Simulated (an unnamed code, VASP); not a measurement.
**NbN in two plane-wave programs**

Aim: how closely do two programs agree when they are given the same cell, functional and k mesh? The structure shown is the end of the unnamed-code relaxation below.

Main program and level: unnamed code; plane waves, with VASP 6.6.1 beside it; PBEsol.

### Step 1. Starting point

It takes space group I4/mmm (No. 139, tetragonal). Conventional cell: a = 3.128 Å, b = 3.128 Å, c = 4.356 Å, α = 90.00°, β = 90.00°, γ = 90.00°. Nearest to Nb lie 6 N at 2.18 to 2.21 Å. Nearest to N lie 6 Nb at 2.18 to 2.21 Å. Farther neighbours and most contacts between anions are not listed.

### Step 2. The unnamed code: relaxation, PBEsol

The unnamed code runs on its PAW soft_1 files.

This run makes the geometry at which the two programs are then compared.

File input.yaml:

```yaml
crystal:
  lattice:
    - [3.1282124, 0.0, 0.0]
    - [0.0, 3.1282124, 0.0]
    - [0.0, 0.0, 4.353878046]
  atoms:
    - { symbol: Nb, position: [0.0, 0.0, 0.0] }
    - { symbol: Nb, position: [0.5, 0.5, 0.5] }
    - { symbol: "N", position: [0.0, 0.0, 0.5] }
    - { symbol: "N", position: [0.5, 0.5, 0.0] }
kpoints:
  mp_grid: { grid: [14, 14, 10] }
scf:
  occupations: { method: fermi_dirac, width: 0.05 }
hamiltonian:
  xc: pbesol
  pseudopotentials: { kind: paw, paw: { folder: soft_1 }, xc_functional: pbe }
basis:
  ecutwfc: 600
output:
  forces: true
  stress: true
relax:
  f_tol: 0.005
  max_steps: 70
  cell: { stress_tol: 0.02, p_target: 0, fix: [a, b, alpha, beta, gamma] }
```

Launch:

```
$ dft run input.yaml --threads 4 --pin off --max-ram 10240MiB --backend cpu --events-out ev --progress --plain --runs-dir out
```

Numbers of over 12 decimals in the logs are rounded to 6 here.

The program printed:

```text
Engine: dft, aarch64-unknown-linux-gnu
Pseudopotentials: kind: paw
Pseudopotential: Nb, paw, valence charge 13, recommended cutoff 420 eV (normal), soft_1/Nb.paw
Pseudopotential: N, paw, valence charge 5, recommended cutoff 420 eV (normal), soft_1/N.paw
Functional definition: PBEsol
  exchange = pbesol_x
  correlation = pbesol_c
Crystal: 4 atoms, lattice volume = 42.606 Å³
Basis set: ecut = 600 eV, 1449 PW (Γ), exchange–correlation on 50×50×72 points (8 copies of the dense FFT grid, shifted against one another)
Bands: 22, of which v1, the nominal top of the filled ones, is band 18 counted from 1 (17 counted from 0)
Symmetry: 32 space group operations
Space group: I4/mmm (ITA 139), of the structure as read, at distance tolerance 3.5e-5 Å
k-points: 216 of 1960
Non-local potential: Nb, projectors of the file, l = 0: 3, l = 1: 2, l = 2: 2, l = 3: 1
Non-local potential: N, projectors of the file, l = 0: 2, l = 1: 2, l = 2: 1
PAW form: soft (Blöchl's): semilocal exchange-correlation on the pseudo side does not see the compensation charge
PAW frozen core: Nb, regenerated for the run's functional, and the local potential with it (the file was generated under x = pbe(κ = 0.804, μ = 0.219515), c = pbe(β = 0.066725))
PAW frozen core: N, regenerated for the run's functional, and the local potential with it (the file was generated under x = pbe(κ = 0.804, μ = 0.219515), c = pbe(β = 0.066725))
PAW one-centre angular grid: Nb, 590 points (default); XC on 64 Gauss nodes
PAW one-centre angular grid: N, 110 points (default); XC on 64 Gauss nodes
Initial density: superposition of atomic densities (chi_scale 0.1, normalization cell, long waves kept (reshape's long-wave potential 0.00 eV rms))
Initial wavefunctions: pseudopotential atomic-orbital guess
Functional: x = pbesol(κ = 0.804, μ = 0.123457), c = pbesol(β = 0.046)
SCF iter   1: F=—  HF=-9754.113218 eV  |F-HF|=—  |Δ(HF+E_count)|=         —  Δρ=1.02e-1  dr2=5.99e0  ethr=3.10e-3  ⟨swp⟩=5.5  Hψ=43510  notcnv=0  defer=25
automatic band count: the SCF goes on with 26 bands, as 22 were too few: the levels above may hold too much charge
preconditioner: auto → Kerker (q_TF=auto, 2.653 Å⁻¹)  [metal: Δε(μ)=0.012 eV  Ē_g=19.776 eV  σ=0.050 eV  W_gap=0.06  n_scr=14 (ndim 8)  ℏωp=32.1 eV  f_vac=0.000  D(μ)=1.72/eV (n_scr^D=14)]
SCF iter   2: F=—  HF=-9753.037829 eV  |F-HF|=—  |Δ(HF+E_count)|=    1.08e0  Δρ=5.71e-2  dr2=1.83e0  ethr=3.10e-3  ⟨swp⟩=2.6  Hψ=10164  notcnv=0  defer=404
SCF iter   3: F=—  HF=-9752.552813 eV  |F-HF|=—  |Δ(HF+E_count)|=   4.85e-1  Δρ=8.96e-3  dr2=1.46e-2  ethr=3.10e-3  ⟨swp⟩=2.0  Hψ=8554  notcnv=0  defer=404
SCF iter   4: F=—  HF=-9752.552560 eV  |F-HF|=—  |Δ(HF+E_count)|=   2.53e-4  Δρ=1.64e-3  dr2=1.21e-3  ethr=4.06e-5  ⟨swp⟩=2.5  Hψ=10743  notcnv=0  defer=381
SCF iter   5: F=—  HF=-9752.552393 eV  |F-HF|=—  |Δ(HF+E_count)|=   1.68e-4  Δρ=3.05e-4  dr2=3.99e-5  ethr=3.35e-6  ⟨swp⟩=2.1  Hψ=7272  notcnv=0  defer=381
SCF iter   6: F=—  HF=-9752.552368 eV  |F-HF|=—  |Δ(HF+E_count)|=   2.50e-5  Δρ=3.36e-5  dr2=1.14e-7  ethr=1.11e-7  ⟨swp⟩=2.1  Hψ=7341  notcnv=0  defer=381
SCF iter   7: F=-9752.552368 eV  HF=-9752.552368 eV  |F-HF|=1.82e-12  |Δ(HF+E_count)|=   1.04e-7  Δρ=4.45e-6  dr2=2.69e-9  ethr=2.78e-10  ⟨swp⟩=4.0  Hψ=15742  notcnv=0
SCF 1 converged in 7 iterations: F = -9752.552368 eV  dr2 = 2.69e-9
  greatest PAW one-centre occupation: 0.998 electrons in one spin orbital (limit 2), on the Nb atom at site 1 (counted from 0), in its partial waves of l = 0
relax step   1: F+E_penalty+E_count = -9752.55236771 eV  Δ(F+E_penalty+E_count) = +0.000e0 eV  max|allowed force component| = 5.251e-30 eV/Å  Δτ_max = 0.0000 Å  P = -4.286 GPa  Ω = 42.606 Å³  fix = [a, b, alpha, beta, gamma]  reactions: a -6.606, b -6.606 GPa  (7 SCF iters, dr2 threshold 1.00e-7 eV, accepted)
[...]
relax step   2: F+E_penalty+E_count = -9752.55238898 eV  Δ(F+E_penalty+E_count) = -2.127e-5 eV  max|allowed force component| = 2.169e-30 eV/Å  Δτ_max = 0.0000 Å  P = -4.443 GPa  Ω = 42.626 Å³  energy of the carried Pulay correction = -1.612e-6 eV  fix = [a, b, alpha, beta, gamma]  reactions: a -6.671, b -6.671 GPa  (6 SCF iters, dr2 threshold 3.15e-7 eV, accepted)
[...]
relax step   3: F+E_penalty+E_count = -9752.55239046 eV  Δ(F+E_penalty+E_count) = -1.478e-6 eV  max|allowed force component| = 1.257e-30 eV/Å  Δτ_max = 0.0000 Å  P = -4.443 GPa  Ω = 42.626 Å³  fix = [a, b, alpha, beta, gamma]  reactions: a -6.671, b -6.671 GPa  stress off target by 1.26e-2 GPa on what of the cell is left free  SCF on the basis re-selected at this cell (its energy is not comparable with the rows above)  (8 SCF iters)
basis re-selected at this cell: Δ(F+E_penalty+E_count) = -1.478e-6 eV, ΔP = +0.000 GPa vs the last step (what re-selecting the basis moved, of the pressure what is left beyond the Pulay correction that the steps carried, after the strain that the cell walked since its last selection, with what the two solves' SCF thresholds leave and, on support functions, any second-order correction that the steps lacked; it is no m [...]
SCF converged after 8 iterations
Free energy (F): -9752.552390 eV
Harris-Foulkes:  -9752.552390 eV  (|F-HF|=0.00e0)
Internal energy: -9752.536890 eV  (E = F + TS)
E sigma→0 (E₀):  -9752.544640 eV
Entropy (-TS):   -0.015500 eV (-3.875 meV/atom)
Fermi energy:    20.360302 eV
--- Per-component energies (eV) ---
  E_band       = -26.526500
  E_kinetic    = 1007.097673
  E_local      = -1334.502337  (includes V_loc(G=0)·N_el)
  E_nonlocal   = 260.242044
  E_hartree    = 435.311745
  E_xc         = -449.768520
  E_vxc        = -553.847215  (∫ρ·V_xc dr)
  E_paw        = -6297.923065  (= ΣΔE_a)
  E_vpaw       = -276.140204  (= ΣTr[D̂ρ^β])
  E_aug_tail   = 0.000048  (compensation charges beyond the density's cutoff)
  E_ewald      = -3373.428095
  E_core_change = 0.433617  (= ΣΔE_core)
  E_smearing   = -0.015500  (= −TS)
  E_closure    = 0.000000  (closes the sum)
  Σ components = -9752.552390   (vs F -9752.552390, Δ=0.00e0)
--- Forces (eV/Å), atoms counted from 1 ---
  atom   1  Nb     0.00000000    -0.00000000     0.00000000
  atom   2  Nb    -0.00000000    -0.00000000     0.00000000
  atom   3  N      0.00000000     0.00000000     0.00000000
  atom   4  N     -0.00000000     0.00000000     0.00000000
  max |Σ_I F_I| component: 4.93e-31 eV/Å
--- Stress (GPa, compression-positive) ---
       -6.671086       0.000000       0.000000
        0.000000      -6.671086       0.000000
        0.000000       0.000000       0.012600
  P = ⅓ Tr σ = -4.4432 GPa (-44.432 kbar)
--- Relaxed structure (2 steps of the walk, 2 accepted, 1 SCFs on fresh bases) ---
  F+E_penalty+E_count = -9752.55239046 eV   max|allowed force component| = 1.257e-30 eV/Å   (the final SCF, on the basis selected at the relaxed cell)
  cell:  # Å, volume = 42.6258 Å³
    - [3.1282124, 0, 0.0]
    - [0, 3.1282124, 0.0]
    - [0.0, 0.0, 4.355921]
  atoms:
    - { symbol: Nb, position: [0.0, 0.0, 0] }
    - { symbol: Nb, position: [0.5, 0.5, 0.500000] }
    - { symbol: N, position: [0.0, 0.0, 0.500000] }
    - { symbol: N, position: [0.5, 0.5, 0] }
```

Run time: 24 s. Hardware: 4 threads of Arm Neoverse N1, shared host; peak memory 0.6 GiB.

Reading the cycles: dr2 is the Hartree energy of the density residual (eV), the measure of convergence; HF is the Harris–Foulkes estimate of the energy, which meets the free energy F at convergence.

### Step 3. VASP: single point, PBEsol, pair 1

The same cell, functional, mesh and smearing now go to VASP, with its own data sets.

Lines of VASP's logs that name or quote its potential files are left out.

File INCAR:

```
SYSTEM = NbN
PREC = Accurate
ENCUT = 600
EDIFF = 1E-06
NELM = 120
ISMEAR = -1
SIGMA = 0.05
LREAL = .FALSE.
ALGO = Normal
GGA = PS
NBANDS = 24
LASPH = .TRUE.
LORBIT = 11
LWAVE = .FALSE.
LCHARG = .FALSE.
ISIF = 2
GGA_COMPAT = .FALSE.
KPAR = 2
```

File POSCAR:

```
NbN
1.0
    3.1282124000      0.0000000000      0.0000000000
    0.0000000000      3.1282124000      0.0000000000
    0.0000000000      0.0000000000      4.3559211084
Nb N
2 2
Direct
    0.0000000000      0.0000000000      0.0000000000
    0.5000000000      0.5000000000      0.5000000000
    0.0000000000      0.0000000000      0.5000000000
    0.5000000000      0.5000000000      0.0000000000
```

File KPOINTS:

```
Automatic mesh
0
Gamma
14 14 10
0 0 0
```

PAW data sets: Nb_sv and N (PBE family, release 64).

Launch:

```
$ mpirun -np 2 vasp_std
```

The program printed:

```text
[banner, memory and clock lines left out]
running    2 mpi-ranks, on    1 nodes
 distrk:  each k-point on    1 cores,    2 groups
 distr:  one band on    1 cores,    1 groups

 POSCAR found type information on POSCAR NbN
 POSCAR found :  2 types and       4 ions
|                                                                             |
|               ----> ADVICE to this user running VASP <----                  |
|                                                                             |
|     You enforced a specific xc type in the INCAR file but a different       |
|     [... a line on the potential file left out ...]
|     I HOPE YOU KNOW WHAT YOU ARE DOING!                                     |
|                                                                             |

 LDA part: xc-table for (Slater+PW92), standard interpolation
 POSCAR, INCAR and KPOINTS ok, starting setup
 FFT: planning ... GRIDC
 FFT: planning ... GRID_SOFT
 FFT: planning ... GRID
 WAVECAR not read
 entering main loop
       N       E                     dE             d eps       ncg     rms          rms(c)
DAV:   1     0.451900367147E+03    0.45190E+03   -0.21835E+04 10368   0.178E+03
DAV:   2    -0.107109673573E+02   -0.46261E+03   -0.45065E+03 11680   0.646E+02
DAV:   3    -0.482679052589E+02   -0.37557E+02   -0.36620E+02 18512   0.148E+02
DAV:   4    -0.502323542267E+02   -0.19644E+01   -0.19523E+01 15640   0.281E+01
DAV:   5    -0.503089845735E+02   -0.76630E-01   -0.76580E-01 17264   0.559E+00    0.178E+01
DAV:   6    -0.440143143146E+02    0.62947E+01   -0.37256E+01 15424   0.415E+01    0.623E+00
DAV:   7    -0.438299841974E+02    0.18433E+00   -0.27505E+00 17960   0.116E+01    0.384E+00
DAV:   8    -0.437960053033E+02    0.33979E-01   -0.27373E-01 14504   0.369E+00    0.878E-01
DAV:   9    -0.437946348191E+02    0.13705E-02   -0.39733E-02 18456   0.164E+00    0.454E-01
DAV:  10    -0.437947456678E+02   -0.11085E-03   -0.61761E-03 15384   0.768E-01    0.113E-01
DAV:  11    -0.437946723313E+02    0.73336E-04   -0.76907E-04 14968   0.276E-01    0.614E-02
DAV:  12    -0.437946677853E+02    0.45460E-05   -0.17174E-05 16304   0.404E-02    0.315E-02
DAV:  13    -0.437946680013E+02   -0.21604E-06   -0.23286E-06 10176   0.168E-02
   1 F= -.43794668E+02 E0= -.43786926E+02  d E =-.154840E-01
```

Parts of OUTCAR (step 3):

```text
ion  position               nearest neighbor table
   1  0.000  0.000  0.000-   3 2.18   3 2.18   4 2.21   4 2.21   4 2.21   4 2.21
   2  0.500  0.500  0.500-   4 2.18   4 2.18   3 2.21   3 2.21   3 2.21   3 2.21
   3  0.000  0.000  0.500-   1 2.18   1 2.18   2 2.21   2 2.21   2 2.21   2 2.21
   4  0.500  0.500  0.000-   2 2.18   2 2.18   1 2.21   1 2.21   1 2.21   1 2.21

  LATTYP: Found a simple tetragonal cell.
 ALAT       =     3.1282124000
 C/A-ratio  =     1.3924633469

 Subroutine GETGRP returns: Found 16 space group operations
 (whereof 16 operations were pure point group operations)

The static configuration has the point symmetry D_4h.

 Found    216 irreducible k-points:

   k-points           NKPTS =    216   k-points in BZ     NKDIM =    216   number of bands    NBANDS=     24

   dimension x,y,z NGX =    28 NGY =   28 NGZ =   36
   dimension x,y,z NGXF=    56 NGYF=   56 NGZF=   72

   ENCUT  =  600.0 eV  44.10 Ry    6.64 a.u.   6.25  6.25  8.70*2*pi/ulx,y,z

   NELECT =      36.0000    total number of electrons

 k-points in reciprocal lattice and weights: Automatic mesh
   0.00000000  0.00000000  0.00000000       0.001
   0.07142857  0.00000000  0.00000000       0.002
   0.14285714  0.00000000  0.00000000       0.002
   0.21428571  0.00000000  0.00000000       0.002
   0.28571429  0.00000000  0.00000000       0.002
   0.35714286  0.00000000  0.00000000       0.002
   0.42857143  0.00000000  0.00000000       0.002
   0.50000000  0.00000000  0.00000000       0.001
   0.07142857  0.07142857  0.00000000       0.002
[...]
0.50000000  0.42857143  0.50000000       0.002
   0.50000000  0.50000000  0.50000000       0.001

 average (electrostatic) potential at core
       1 -75.9946       2 -75.9946       3 -56.4705       4 -56.4705

 E-fermi :  13.7829

 k-point     1 :       0.0000    0.0000    0.0000
  band No.  band energies     occupation
    ...
     18      11.7090      2.00000
     19      11.7090      2.00000
     20      11.8836      2.00000
     21      13.5199      1.98967
     22      13.6793      1.77620
     23      15.3701      0.00000
     24      16.5966      0.00000

 k-point     2 :       0.0714    0.0000    0.0000
  band No.  band energies     occupation
    ...
     16      10.0654      2.00000
     17      10.2896      2.00000
     18      11.7596      2.00000
     19      11.8952      2.00000
     20      12.1494      2.00000
     21      13.9015      0.17059
     22      14.0145      0.01929
     23      15.6830      0.00000
     24      16.5462      0.00000

 k-point     3 :       0.1429    0.0000    0.0000
  band No.  band energies     occupation
    ...
     16       9.8217      2.00000
     17      10.5669      2.00000
     18      11.9102      2.00000
     19      12.2611      2.00000
     20      12.6611      2.00000
     21      14.3781      0.00001
     22      15.1006      0.00000
     23      16.3485      0.00000
     24      16.4940      0.00000

  Total       -1.9251237     -1.9251237     -0.1528378      0.0000000     -0.0000000     -0.0000000
  in kB      -72.3596992    -72.3596992     -5.7447198      0.0000000     -0.0000000     -0.0000000
  external PRESSURE =     -50.1547060 kB  Pullay stress =       0.0000000 kB

  energy-cutoff  :      600.00
  volume of cell :       42.63
      direct lattice vectors                 reciprocal lattice vectors
     3.128212400  0.000000000  0.000000000     0.319671388  0.000000000  0.000000000
     0.000000000  3.128212400  0.000000000     0.000000000  0.319671388  0.000000000
     0.000000000  0.000000000  4.355921108     0.000000000  0.000000000  0.229572569

 POSITION                                       TOTAL-FORCE (eV/Angst)
 -----------------------------------------------------------------------------------
      0.00000      0.00000      0.00000        -0.000000     -0.000000     -0.000000
      1.56411      1.56411      2.17796         0.000000      0.000000      0.000000
      0.00000      0.00000      2.17796        -0.000000     -0.000000     -0.000000
      1.56411      1.56411      0.00000        -0.000000     -0.000000     -0.000000
 -----------------------------------------------------------------------------------
    total drift:                                0.000000      0.000000      0.000000

  FREE ENERGIE OF THE ION-ELECTRON SYSTEM (eV)
  ---------------------------------------------------
  free  energy   TOTEN  =       -43.7946680013 eV

  energy  without entropy=      -43.7791839647  energy(sigma->0) =      -43.78692598

 total charge
# of ion       s       p       d       tot
------------------------------------------
    1        2.151   6.055   2.438  10.643
    2        2.151   6.055   2.438  10.643
    3        1.229   2.489   0.000   3.719
    4        1.229   2.489   0.000   3.719
--------------------------------------------------
tot          6.760  17.088   4.875  28.724

[... 3 further parts left out ...]
```

The run ends at a pressure of -5.02 GPa.

### Step 4. Side by side

Known differences besides the potentials themselves: the unnamed code makes its cores anew for this functional, VASP keeps those of its PBE data sets; the unnamed code's pressure holds a Pulay correction, VASP's none. Total energies have different zeros and are not compared.

The two programs side by side:

```
      quantity  unnamed  VASP  difference
pressure (GPa)   -4.44  -5.02       +0.57
```

### Step 5. The unnamed code: relaxation, PBEsol

This run makes the geometry at which the two programs are then compared. The cell compared in this pair holds 40.11 Å³, against 42.63 Å³ for the pair before.

The structure compared here is the end of the unnamed-code relaxation.

input.yaml: that of step 2 with these lines changed.

```diff
@@ -2,5 +2,5 @@
   lattice:
-    - [3.1282124, 0.0, 0.0]
-    - [0.0, 3.1282124, 0.0]
-    - [0.0, 0.0, 4.353878046]
+    - [3.0043228, 0.0, 0.0]
+    - [0.0, 3.0043228, 0.0]
+    - [0.0, 0.0, 4.459001862]
   atoms:
@@ -22,2 +22,6 @@
   stress: true
+  write_density: true
+  write_potential: true
+  elf: true
+  volumetric_format: npy
 relax:
```

Launch:

```
$ dft run input.yaml --threads 4 --pin off --max-ram 10240MiB --backend cpu --events-out ev --progress --plain --runs-dir out
```

The program printed:

```text
[...]
Crystal: 4 atoms, lattice volume = 40.247 Å³
Basis set: ecut = 600 eV, 1313 PW (Γ), exchange–correlation on 50×50×72 points (8 copies of the dense FFT grid, shifted against one another)
Bands: 22, of which v1, the nominal top of the filled ones, is band 18 counted from 1 (17 counted from 0)
Symmetry: 32 space group operations
[...]
k-points: 216 of 1960
[...]
--- Relaxed structure (3 steps of the walk, 3 accepted, 1 SCFs on fresh bases) ---
[...]
cell:  # Å, volume = 40.1066 Å³
    - [3.0043228, 0, 0.0]
    - [0, 3.0043228, 0.0]
    - [0.0, 0.0, 4.443473]
  atoms:
    - { symbol: Nb, position: [0.0, 0, 0] }
    - { symbol: Nb, position: [0.5, 0.5, 0.500000] }
    - { symbol: N, position: [0, 0, 0.500000] }
    - { symbol: N, position: [0.5, 0.5, 0] }
[key lines of the parts left out:]
SCF converged after 8 iterations
Free energy (F): -9752.359628 eV
Fermi energy:    21.767305 eV
P = ⅓ Tr σ = 18.9728 GPa (189.728 kbar)
```

Elapsed: 32 s, on 4 threads of Arm Neoverse N1, shared host; peak memory 0.6 GiB.

[end of part 1 of 2]

[Lines on the potential files, build, host, timing and source positions are cut from VASP's logs without a mark.]

[Logs are printed without paths, hosts, clocks, repeated set-up lines and the standing remarks that a program may print on its own settings, such as how far it seeks lower states.]

[Hosts, paths, dates, database ids (printed as entryN), source tags and the programs' standing remarks are cut or masked in the printed files.]

[VASP runs that did not converge can be left out without a line of their own.]
